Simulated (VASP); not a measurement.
# TiAu in VASP: single point with PBEsol

Aim: the single point of TiAu with PBEsol.

All numbers are computed with VASP 6.6.1; they aren't measurements. Logs are shortened: lines on timing, memory, paths and dates and some standing lists are left out, and cuts for length are marked.

## (1) The cell of the first run

The typed cell holds 4 atoms: a = 4.454 Å, b = 4.454 Å, c = 5.286 Å, α = 90.00°, β = 90.00°, γ = 120.00°.

## (2) Single point, PBEsol

Input file INCAR:

```
ALGO = Normal ; EDIFF = 1E-7
ENCUT = 520 ; GGA = PS
ISIF = 2 ; ISMEAR = 0
LASPH = True ; LCHARG = False
LREAL = False ; LWAVE = False
NBANDS = 31 ; NELM = 100
PREC = Accurate ; SIGMA = 0.1
```

Input file KPOINTS:

```
k-points
0
Gamma
  7 7 5
```

Input file POSCAR:

```
TiAu
1.0
    4.4543535411      0.0000000000      0.0000000000
   -2.2271767705      3.8575833240      0.0000000000
    0.0000000000      0.0000000000      5.2857151137
Ti Au
2 2
Direct
    0.3333333333      0.6666666667     -0.0625406049
    0.6666666667      0.3333333333      0.4374593951
    0.3333333333      0.6666666667      0.4375406049
    0.6666666667      0.3333333333      0.9375406049
```

Potentials or basis: VASP PAW PBE potentials, release 64 (Ti_sv, Au).

Started as:

```bash
$ cat potpaw_PBE.64/Ti_sv/POTCAR potpaw_PBE.64/Au/POTCAR > POTCAR
$ mpirun -np 1 vasp_std > vasp.out
```

OUTCAR:

```text
EDIFF = 1E-7
   ENCUT = 520
   GGA = PS
   ISIF = 2
   ISMEAR = 0
   LASPH = True
   LREAL = False
   NELM = 100
   PREC = Accurate

 ion  position               nearest neighbor table
   1  0.333  0.667  0.937-   4 2.57   4 2.57   4 2.57   3 2.64   3 2.64
   2  0.667  0.333  0.437-   3 2.57   3 2.57   3 2.57   4 2.64   4 2.64
   3  0.333  0.667  0.438-   2 2.57   2 2.57   2 2.57   1 2.64   1 2.64
   4  0.667  0.333  0.938-   1 2.57   1 2.57   1 2.57   2 2.64   2 2.64

  LATTYP: Found a hexagonal cell.
 ALAT       =     4.4543535411
 C/A-ratio  =     1.1866402307

  Lattice vectors:

 A1 = (   4.4543535411,   0.0000000000,   0.0000000000)
 A2 = (  -2.2271767705,   3.8575833240,   0.0000000000)
 A3 = (   0.0000000000,   0.0000000000,   5.2857151137)

Analysis of symmetry for initial positions (statically):
=====================================================================
 Subroutine PRICEL returns:
 Original cell was already a primitive cell.

 Routine SETGRP: Setting up the symmetry group for a
 hexagonal supercell.

 Subroutine GETGRP returns: Found 12 space group operations
 (whereof  6 operations were pure point group operations)
 out of a pool of 24 trial point group operations.

The static configuration has the point symmetry C_3v.
 The point group associated with its full space group is C_6v.

Analysis of symmetry for dynamics (positions and initial velocities):
=====================================================================
 Subroutine PRICEL returns:
 Original cell was already a primitive cell.

 Routine SETGRP: Setting up the symmetry group for a
 hexagonal supercell.

 Subroutine GETGRP returns: Found 12 space group operations
 (whereof  6 operations were pure point group operations)
 out of a pool of 24 trial point group operations.

The dynamic configuration has the point symmetry C_3v.
 The point group associated with its full space group is C_6v.

 Subroutine INISYM returns: Found 12 space group operations
 (whereof  6 operations are pure point group operations),
 and found     1 'primitive' translations

----------------------------------------------------------------------------------------

                                     Primitive cell

  volume of cell :      90.8247

  direct lattice vectors                    reciprocal lattice vectors
     4.454353541  0.000000000  0.000000000     0.224499468  0.129614828  0.000000000
    -2.227176770  3.857583324  0.000000000     0.000000000  0.259229656  0.000000000
     0.000000000  0.000000000  5.285715114     0.000000000  0.000000000  0.189189160

  length of vectors
     4.454353541  4.454353541  5.285715114     0.259229656  0.259229656  0.189189160

  position of ions in fractional coordinates (direct lattice)
     0.333333333  0.666666667  0.937459395
     0.666666667  0.333333333  0.437459395
     0.333333333  0.666666667  0.437540605
     0.666666667  0.333333333  0.937540605

  ion indices of the primitive-cell ions
   primitive index   ion index
                 1           1
                 2           2
                 3           3
                 4           4

----------------------------------------------------------------------------------------

 KPOINTS: k-points

Automatic generation of k-mesh.
 Grid dimensions read from file:
 generate k-points for:    7    7    5

 Generating k-lattice:

  Cartesian coordinates                     Fractional coordinates (reciprocal lattice)
     0.032071353  0.018516404  0.000000000     0.142857143  0.000000000  0.000000000
     0.000000000  0.037032808  0.000000000     0.000000000  0.142857143  0.000000000
     0.000000000  0.000000000  0.037837832     0.000000000  0.000000000  0.200000000

  Length of vectors
     0.037032808  0.037032808  0.037837832

  Shift w.r.t. Gamma in fractional coordinates (k-lattice)
     0.000000000  0.000000000  0.000000000

 Subroutine IBZKPT returns following result:
 ===========================================

 Found     24 irreducible k-points:

 Following reciprocal coordinates:
            Coordinates               Weight
  0.000000  0.000000  0.000000      1.000000
  0.142857  0.000000  0.000000      6.000000
  0.285714  0.000000  0.000000      6.000000
  0.428571  0.000000  0.000000      6.000000
  0.142857  0.142857  0.000000      6.000000
  0.285714  0.142857  0.000000     12.000000
[... 16 lines left out ...]
  0.428571  0.142857  0.400000     12.000000
  0.285714  0.285714  0.400000     12.000000
   k-points           NKPTS =     24   k-points in BZ     NKDIM =     24   number of bands    NBANDS=     31
   number of dos      NEDOS =    301   number of ions     NIONS =      4
   total plane-waves  NPLWV =  51840
   dimension x,y,z NGX =    36 NGY =   36 NGZ =   40
   dimension x,y,z NGXF=    72 NGYF=   72 NGZF=   80
   ions per type =               2   2
   NGX,Y,Z   is equivalent  to a cutoff of  13.44, 13.44, 12.58 a.u.
   NGXF,Y,Z  is equivalent  to a cutoff of  26.87, 26.87, 25.16 a.u.
 SYSTEM =  unknown system
   PREC   = accura    normal or accurate (medium, high low for compatibility)
   ISTART =      0    job   : 0-new  1-cont  2-samecut
   ICHARG =      2    charge: 1-file 2-atom 10-const
   ISPIN  =      1    spin polarized calculation?
   LNONCOLLINEAR =      F non collinear calculations
   LSORBIT =      F    spin-orbit coupling
   LASPH  =      T    aspherical Exc in radial PAW
   ENCUT  =  520.0 eV  38.22 Ry    6.18 a.u.   8.28  8.28  9.83*2*pi/ulx,y,z
   NELM   =    100;   NELMIN=  2; NELMDL= -5     # of ELM steps
   EDIFF  = 0.1E-06   stopping-criterion for ELM
   LREAL  =      F    real-space projection
   EDIFFG = 0.1E-05   stopping-criterion for IOM
   NSW    =      0    number of steps for IOM
   IBRION =     -1    ionic relax: 0-MD 1-quasi-New 2-CG
   NFREE  =      0    steps in history (QN), initial steepest desc. (CG)
   ISIF   =      2    stress and relaxation
   ISYM   =      2    0-nonsym 1-usesym 2-fastsym
   POTIM  = 0.5000    time-step for ionic-motion
   TEBEG  =    0.0;   TEEND  =   0.0 temperature during run
   PSTRESS=    0.0 pullay stress
   NELECT =      46.0000    total number of electrons
   NUPDOWN=      -1.0000    fix difference up-down
   EMIN   =  10.00;   EMAX   =-10.00  energy-range for DOS
   EFERMI =   0.00;   METHOD = LEGACY
   ISMEAR =     0;   SIGMA  =   0.10  broadening in eV -4-tet -1-fermi 0-gaus
   EFERMI_NEDOS =   21; number of points for ismear=-14 and -15
   IALGO  =     38    algorithm
   IMIX   =      4    mixing-type and parameters
     AMIX     =   0.40;   BMIX     =  1.00
     AMIX_MAG =   1.60;   BMIX_MAG =  1.00
  volume/ion in A,a.u.               =      22.71       153.23
  Fermi-wavevector in a.u.,A,eV,Ry     =   1.304947  2.465992 23.169178  1.702887
  Thomas-Fermi vector in A             =   2.435849
   LORBIT       =      0    0 simple, 1 ext, 2 COOP (PROOUT), +10 PAW based schemes
   GGA     = PS    functional components
   LHFCALC =     F    Hartree Fock is set to
   AEXX    =    0.0000 exact exchange contribution
   IVDW    =     0    specifies the selected vdW correction
   LEPSILON=     F    determine dielectric tensor
   LRPA    =     F    only Hartree local field effects (RPA)
 non-spin polarized calculation
 Gauss-broadening in eV      SIGMA  =   0.10
  energy-cutoff  :      520.00
  volume of cell :       90.82
 maximum number of plane-waves:      2461
 NGX is ok and might be reduce to    36
   NGX = 17   NGY = 17   NGZ = 19

 number of electron      45.9999999 magnetization

 Free energy of the ion-electron system (eV)
  ---------------------------------------------------
  ext. energy  EPLUGINS =         0.00000000
  ---------------------------------------------------
  free energy    TOTEN  =       -23.18072500 eV

  energy without entropy =      -23.14403188  energy(sigma->0) =      -23.16237844

 E-fermi :   5.9607     XC(G=0): -10.5397

 val. band max:        5.9583192397   @ k =   0.2857   0.1429   0.4000
 cond. band min:       5.9861887998   @ k =   0.2857   0.2857   0.2000
 fundamental gap:      0.0278695602
 Fermi energy:         5.9607241738

 k-point     1 :       0.0000    0.0000    0.0000
  band No.  band energies     occupation
      1     -51.4063      2.00000
      2     -51.4009      2.00000
      3     -27.8163      2.00000
      4     -27.7736      2.00000
      5     -27.7438      2.00000
      6     -27.7438      2.00000
[... 23 lines left out ...]
     30       8.3203      0.00000
     31      10.3860      0.00000

 k-point     2 :       0.1429    0.0000    0.0000
  band No.  band energies     occupation
      1     -51.4059      2.00000
      2     -51.4010      2.00000
      3     -27.8145      2.00000
      4     -27.7755      2.00000
      5     -27.7445      2.00000
      6     -27.7439      2.00000
[... 23 lines left out ...]
     30       8.2957      0.00000
     31       9.8680      0.00000

 k-point     3 :       0.2857    0.0000    0.0000
  band No.  band energies     occupation
      1     -51.4048      2.00000
      2     -51.4012      2.00000
      3     -27.8095      2.00000
      4     -27.7806      2.00000
      5     -27.7459      2.00000
      6     -27.7440      2.00000
[... 23 lines left out ...]
     30       8.1578      0.00000
     31       8.5290      0.00000

 k-point     4 :       0.4286    0.0000    0.0000
  band No.  band energies     occupation
      1     -51.4038      2.00000
      2     -51.4017      2.00000
      3     -27.8035      2.00000
      4     -27.7867      2.00000
      5     -27.7469      2.00000
      6     -27.7440      2.00000
[... 635 lines left out ...]
     30       7.3600      0.00000
     31       8.5313      0.00000

 k-point    23 :       0.4286    0.1429    0.4000
  band No.  band energies     occupation
      1     -51.4024      2.00000
      2     -51.4020      2.00000
      3     -27.8109      2.00000
      4     -27.8075      2.00000
      5     -27.7392      2.00000
      6     -27.7371      2.00000
[... 23 lines left out ...]
     30       7.5607      0.00000
     31       8.0827      0.00000

 k-point    24 :       0.2857    0.2857    0.4000
  band No.  band energies     occupation
      1     -51.4023      2.00000
      2     -51.4020      2.00000
      3     -27.8105      2.00000
      4     -27.8082      2.00000
      5     -27.7384      2.00000
      6     -27.7377      2.00000
[... 23 lines left out ...]
     30       7.5402      0.00000
     31       8.0352      0.00000

------------------------ aborting loop because EDIFF is reached ----------------------------------------

  FORCE on cell =-STRESS in cart. coord.  units (eV):
  Direction    XX          YY          ZZ          XY          YZ          ZX
  --------------------------------------------------------------------------------------
  -------------------------------------------------------------------------------------
  Total       -1.1599471     -1.1599471     -0.9638846     -0.0000000     -0.0000000     -0.0000000
  in kB      -20.4618559    -20.4618559    -17.0032478     -0.0000000     -0.0000000     -0.0000000
  external PRESSURE =     -19.3089866 kB  Pullay stress =       0.0000000 kB

 VOLUME and BASIS-vectors are now :
 -----------------------------------------------------------------------------
  energy-cutoff  :      520.00
  volume of cell :       90.82
      direct lattice vectors                 reciprocal lattice vectors
     4.454353541  0.000000000  0.000000000     0.224499468  0.129614828  0.000000000
    -2.227176770  3.857583324  0.000000000     0.000000000  0.259229656  0.000000000
     0.000000000  0.000000000  5.285715114     0.000000000  0.000000000  0.189189160

 POSITION                                       TOTAL-FORCE (eV/Angst)
 -----------------------------------------------------------------------------------
     -0.00000      2.57172      4.95514         0.000000     -0.000000      0.002055
      2.22718      1.28586      2.31229        -0.000000      0.000000      0.002055
     -0.00000      2.57172      2.31271         0.000000     -0.000000     -0.002055
      2.22718      1.28586      4.95557        -0.000000      0.000000     -0.002055
 -----------------------------------------------------------------------------------
    total drift:                               -0.000000      0.000000     -0.000029

  FREE ENERGIE OF THE ION-ELECTRON SYSTEM (eV)
  ---------------------------------------------------
  free  energy   TOTEN  =       -23.1807249986 eV

  energy  without entropy=      -23.1440318825  energy(sigma->0) =      -23.16237844
```

Run time: 68 s. Hardware: 1 thread of Intel Xeon Platinum 8488C (Sapphire Rapids), shared host; peak memory 0.25 GiB.

Results:

```
Free energy            : -23.1807 eV
Pressure               : -1.9 GPa
Band gap on the k mesh : zero (bands 23 and 24 overlap by 1.14 eV)
```

Forces on the atoms (eV/Å):
```
Ti   0.000  0.000  0.002
Ti   0.000  0.000  0.002
Au   0.000  0.000 -0.002
Au   0.000  0.000 -0.002
```

Stress tensor (GPa, compression positive):
```
-2.05  0.00  0.00
 0.00 -2.05  0.00
 0.00  0.00 -1.70
```

Caveat: the PAW data sets were made with another functional, which shifts forces and pressure a little; spin-orbit coupling is left out, which moves the levels of the heavy elements.

The gap in the log of VASP goes by the Fermi energy; the results here count the filled bands.